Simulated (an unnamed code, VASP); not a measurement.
**One calculation of Pt2Rh, two programs**

```
CELL_PARAMETERS angstrom
5.20099 0.00000 0.00000
0.00000 5.20099 0.00000
0.00000 0.00000 3.64650
ATOMIC_POSITIONS crystal
Rh 0.00000 0.00000 0.00000
Rh 0.50000 0.50000 0.50000
Pt 0.30770 0.30770 0.00000
Pt 0.19230 0.80770 0.50000
Pt 0.69230 0.69230 0.00000
Pt 0.80770 0.19230 0.50000
```

The cell was built by a generator and needn't be a form met in nature.

Alike in both runs: task single point; functional PBE; k mesh 4 × 4 × 5; occupations fermi-dirac, width 0.001 eV; no spin polarisation.

```csv
,VASP,unnamed code
version,VASP 6.6.1,unnamed code
potentials or method,"VASP PAW PBE potentials, release 64 (Rh_pv, Pt)",PAW plane waves
plane-wave cutoff (eV),520,420
valence electrons in the cell,70,106
```

|  | VASP | unnamed code | unnamed code less VASP |
| --- | --- | --- | --- |
| gap on the k mesh at the Fermi level (eV) | none | none | - |
| rms of the force components (eV/Å) | 0.402 | 0.415 | +0.0126 |

Atom by atom the forces differ by 0.013 eV/Å (rms over components). A gap of «none» marks a metal or a gap that the smearing closes. The two sets of potentials don't hold the same shells in valence.

 The runs have no spin-orbit coupling, so splittings on Pt are missing.

Time and hardware:

|  | VASP | unnamed code |
| --- | --- | --- |
| wall time | not given | 6.3 s |
| run on | 1 core | 1 thread |
| processor | Intel Xeon 6975P-C (Granite Rapids) | Arm Neoverse V1 |
| launch command | `mpirun -np 1 vasp_std > vasp.out` | `dft run input.yaml --threads 1 --pin off --max-ram 2560MiB --backend cpu --events-out ev --progress --plain --runs-dir out` |

Each run was timed once on a host shared with other jobs, which can slow it. A time includes anything else that the run computed. The unnamed code was a development build.
